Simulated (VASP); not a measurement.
All values below come from PBE GGA with D3 dispersion (Becke-Johnson damping), VASP's PBE PAW potentials (set 64) (plane waves; VASP).

A VASP calculation is set up with these files.

INCAR:
```
ALGO = Normal
DIPOL = 0.5 0.5 0.5
EDIFF = 1E-6
EFIELD = -0.1
ENCUT = 400
GGA = PE
IDIPOL = 3
ISIF = 2
ISMEAR = 0
ISYM = 0
IVDW = 12
LASPH = T
LCHARG = F
LDIPOL = T
LMAXMIX = 4
LORBIT = 11
LREAL = F
LVHAR = T
LWAVE = F
NELM = 100
PREC = Accurate
SIGMA = 0.05
SYSTEM = MoSe2 monolayer
```

**KPOINTS_OPT**
```
k-points along high-symmetry lines
15
Line-mode
Reciprocal
  0.000000   0.000000   0.000000 ! GAMMA
  0.500000   0.000000   0.000000 ! M

  0.500000   0.000000   0.000000 ! M
  0.333333   0.333333   0.000000 ! K

  0.333333   0.333333   0.000000 ! K
  0.000000   0.000000   0.000000 ! GAMMA
```

File KPOINTS:
```
Automatic mesh
0
Gamma
12 12 1
0 0 0
```

File POSCAR:
```
MoSe2 monolayer
1
    3.2852342800     0.0000000000     0.0000000000
   -1.6426171400     2.8450967635     0.0000000000
    0.0000000000     0.0000000000    19.3920800014
Mo Se
1 2
Direct
  0.6666670000   0.3333330000   0.5000000000
  0.3333330000   0.6666670000   0.5864628476
  0.3333330000   0.6666670000   0.4135371524
```

POTCAR, in this order: Mo_sv Se (PBE.64 set). Program: vasp_std.

What VASP printed:

File OUTCAR:
```
 ion  position               nearest neighbor table
   1  0.667  0.333  0.500-   2 2.53   3 2.53   2 2.53   3 2.53   2 2.53   3 2.53
   2  0.333  0.667  0.586-   1 2.53   1 2.53   1 2.53
   3  0.333  0.667  0.414-   1 2.53   1 2.53   1 2.53
 Subroutine IBZKPT returns following result:
 Found     74 irreducible k-points:

 Following reciprocal coordinates:
            Coordinates               Weight
  0.000000  0.000000  0.000000      1.000000
  0.083333  0.000000  0.000000      2.000000
  0.000000  0.083333  0.000000      2.000000
 -0.083333  0.083333  0.000000      2.000000
  0.166667  0.000000  0.000000      2.000000
  0.000000  0.166667  0.000000      2.000000
 -0.166667  0.166667  0.000000      2.000000
  0.250000  0.000000  0.000000      2.000000
  0.000000  0.250000  0.000000      2.000000
 -0.250000  0.250000  0.000000      2.000000
  0.333333  0.000000  0.000000      2.000000
  0.000000  0.333333  0.000000      2.000000
 -0.333333  0.333333  0.000000      2.000000
  0.416667 -0.000000  0.000000      2.000000
  0.000000  0.416667  0.000000      2.000000
 -0.416667  0.416667  0.000000      2.000000
...
```

**OSZICAR**
```
       N       E                     dE             d eps       ncg     rms          rms(c)
DAV:   1     0.126479016642E+03    0.12648E+03   -0.12476E+04  3652   0.993E+02
DAV:   2    -0.123942472116E+02   -0.13887E+03   -0.13721E+03  3399   0.225E+02
DAV:   3    -0.208962375880E+02   -0.85020E+01   -0.84277E+01  3513   0.513E+01
DAV:   4    -0.209993992876E+02   -0.10316E+00   -0.10282E+00  3244   0.578E+00
DAV:   5    -0.210012420577E+02   -0.18428E-02   -0.18391E-02  3337   0.729E-01    0.177E+01
DAV:   6    -0.203749981132E+02    0.62624E+00   -0.90614E+00  2787   0.190E+01    0.527E+00
DAV:   7    -0.202120844832E+02    0.16291E+00   -0.61034E+00  2753   0.138E+01    0.497E+00
DAV:   8    -0.199821998802E+02    0.22988E+00   -0.11843E+00  2717   0.670E+00    0.996E-01
DAV:   9    -0.199802373603E+02    0.19625E-02   -0.57534E-02  3074   0.149E+00    0.627E-01
DAV:  10    -0.199776075452E+02    0.26298E-02   -0.11691E-02  3007   0.763E-01    0.173E-01
DAV:  11    -0.199772077062E+02    0.39984E-03   -0.11618E-03  3271   0.219E-01    0.511E-02
DAV:  12    -0.199770162655E+02    0.19144E-03   -0.44845E-04  3187   0.131E-01    0.341E-02
DAV:  13    -0.199770059837E+02    0.10282E-04   -0.22363E-04  3211   0.592E-02    0.201E-02
DAV:  14    -0.199771733025E+02   -0.16732E-03   -0.78694E-05  3177   0.382E-02    0.139E-02
DAV:  15    -0.199773177368E+02   -0.14443E-03   -0.20490E-05  3119   0.231E-02    0.109E-02
DAV:  16    -0.199773614275E+02   -0.43691E-04   -0.56152E-06  2775   0.140E-02    0.291E-03
DAV:  17    -0.199773871525E+02   -0.25725E-04   -0.24092E-06  2562   0.585E-03    0.260E-03
DAV:  18    -0.199774024611E+02   -0.15309E-04   -0.27207E-06  2483   0.461E-03    0.144E-03
DAV:  19    -0.199774148170E+02   -0.12356E-04   -0.39030E-07  1945   0.200E-03    0.115E-03
DAV:  20    -0.199774318041E+02   -0.16987E-04   -0.13957E-06  2457   0.375E-03    0.112E-03
DAV:  21    -0.199774357612E+02   -0.39571E-05   -0.18720E-07  2088   0.147E-03    0.513E-04
DAV:  22    -0.199774372526E+02   -0.14914E-05   -0.75371E-08  1866   0.879E-04    0.826E-05
DAV:  23    -0.199774377051E+02   -0.45249E-06   -0.16508E-08  1381   0.401E-04
   1 F= -.21018722E+02 E0= -.21018722E+02  d E =-.812708E-22
       N       E                     dE             ncg
```

OUTCAR:
```
------------------------ aborting loop because EDIFF is reached ----------------------------------------
 Edisp (eV)   -1.04128
  FORCE on cell =-STRESS in cart. coord.  units (eV):
  Direction    XX          YY          ZZ          XY          YZ          ZX
  --------------------------------------------------------------------------------------
  Total      -0.15077    -0.15075    -0.15239     0.00002     0.00000    -0.00000
  in kB      -1.33273    -1.33255    -1.34707     0.00022     0.00000    -0.00000
  external pressure =       -1.34 kB  Pullay stress =        0.00 kB
  volume of cell :      181.25
      direct lattice vectors                 reciprocal lattice vectors
     3.285234280  0.000000000  0.000000000     0.304392294  0.175740947  0.000000000
    -1.642617140  2.845096763  0.000000000     0.000000000  0.351481894  0.000000000
     0.000000000  0.000000000 19.392080001     0.000000000  0.000000000  0.051567444
 POSITION                                       TOTAL-FORCE (eV/Angst)
 -----------------------------------------------------------------------------------
      1.64262      0.94836      9.69604        -0.000057      0.000032     -0.010055
     -0.00000      1.89673     11.37273         0.000029     -0.000016     -0.000904
     -0.00000      1.89673      8.01935         0.000029     -0.000016      0.010959
 -----------------------------------------------------------------------------------
    total drift:                               -0.000000      0.000000      0.000005
  FREE ENERGIE OF THE ION-ELECTRON SYSTEM (eV)
  ---------------------------------------------------
  free  energy   TOTEN  =       -21.0187224430 eV

  energy  without entropy=      -21.0187224430  energy(sigma->0) =      -21.01872244

 total charge

# of ion       s       p       d       tot
------------------------------------------
    1        2.272   6.187   3.943  12.402
    2        1.478   2.329   0.062   3.870
    3        1.477   2.332   0.062   3.872
--------------------------------------------------
tot          5.228  10.848   4.067  20.143
```
(Selected blocks of OUTCAR.)

File OUTCAR:
```
 val. band max:       -1.4905024964   @ k =   0.3333   0.3333   0.0000

 cond. band min:       0.0589535201   @ k =   0.3333   0.3333   0.0000


 Fermi energy:        -1.1625562674

 k-point     1 :       0.0000    0.0000    0.0000
  band No.  band energies     occupation
      1     -62.3056      2.00000
      2     -36.4742      2.00000
      3     -36.2798      2.00000
      4     -36.2798      2.00000
      5     -15.7625      2.00000
      6     -14.7643      2.00000
      7      -6.9587      2.00000
      8      -3.5865      2.00000
      9      -3.5865      2.00000
     10      -3.4278      2.00000
     11      -2.5927      2.00000
     12      -2.5927      2.00000
     13      -1.8488      2.00000
     14       1.4240      0.00000
     15       1.4240      0.00000
     16       1.6518      0.00000
     17       1.6518      0.00000

 k-point     2 :       0.0833    0.0000    0.0000
  band No.  band energies     occupation
      1     -62.3040      2.00000
      2     -36.4705      2.00000
      3     -36.2980      2.00000
      4     -36.2839      2.00000
      5     -15.6660      2.00000
      6     -14.7107      2.00000
      7      -6.8394      2.00000
      8      -3.8370      2.00000
      9      -3.6981      2.00000
     10      -3.4891      2.00000
     11      -2.7518      2.00000
     12      -2.4764      2.00000
     13      -1.8708      2.00000
     14       1.1420      0.00000
     15       1.2117      0.00000
     16       1.5036      0.00000
     17       1.5688      0.00000

 k-point     3 :       0.0000    0.0833    0.0000
  band No.  band energies     occupation
      1     -62.3040      2.00000
      2     -36.4705      2.00000
      3     -36.2980      2.00000
      4     -36.2839      2.00000
      5     -15.6660      2.00000
      6     -14.7107      2.00000
      7      -6.8394      2.00000
      8      -3.8370      2.00000
      9      -3.6981      2.00000
     10      -3.4891      2.00000
     11      -2.7518      2.00000
...
```

The cell holds a wide vacuum, so values per volume refer to the whole cell. The sign of EFIELD follows VASP, where electrons move along the field's direction.

The cell is a sheet with vacuum, built from a generated structure.
